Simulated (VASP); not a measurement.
Input for VASP

### INCAR
```
ALGO=Normal
EDIFF=1E-8
ENCUT=500
GGA=PE
ISMEAR=0
LASPH=.TRUE.
LCHARG=.FALSE.
LREAL=.FALSE.
LWAVE=.TRUE.
NELM=100
PREC=Normal
SIGMA=0.01
SYSTEM=MgSe
```

File KPOINTS:
```
Automatic mesh
0
Gamma
4 4 2
0 0 0
```

POSCAR:
```
MgSe
4.221470
  1.0000000000   0.0000000000   0.0000000000
 -0.5000000000   0.8660253419   0.0000000000
  0.0000000000   0.0000000000   1.6147740005
Mg Se
2 2
direct
  0.6666670000   0.3333330000   0.4983100000
  0.3333330000   0.6666670000   0.9983100000
  0.6666670000   0.3333330000   0.8766900000
  0.3333330000   0.6666670000   0.3766900000
```

POTCAR, in this order: Mg_sv_GW Se_GW (PBE.64 set). Program: vasp_std.

**Question.** Write an equivalent input for the unnamed code.

**Answer.** One equivalent input (not run):
Unnamed-code input:
```yaml
crystal:
  lattice:
    - [4.2214700, 0.0000000, 0.0000000]
    - [-2.1107350, 3.6559000, 0.0000000]
    - [0.0000000, 0.0000000, 6.8167200]
  atoms:
    - { symbol: Mg, position: [0.6666670, 0.3333330, 0.4983100] }
    - { symbol: Mg, position: [0.3333330, 0.6666670, 0.9983100] }
    - { symbol: Se, position: [0.6666670, 0.3333330, 0.8766900] }
    - { symbol: Se, position: [0.3333330, 0.6666670, 0.3766900] }
kpoints:
  mp_grid: { grid: [4, 4, 2] }
hamiltonian:
  xc: pbe
  pseudopotentials: { kind: paw }
scf:
  occupations: { method: gaussian, width: 0.01 }
  max_iter: 100
output: { forces: true, stress: true, eigenvalues: true }
```
Limits of the translation: each code has its own PAW files, so the cut-off isn't converted (ENCUT is set for VASP's; basis.ecutwfc is left out, and the unnamed code then takes the one that its files recommend); the unnamed code stops its SCF on the density residual and VASP on the energy change (EDIFF).

The structure comes from a computed database's MgSe entry (P6_3mc); how it stands against other phases isn't given here. The cell was not relaxed at this level. The k-mesh is coarse (spacing up to 0.46 per Å, 2π included), so the numbers may not be converged in it.
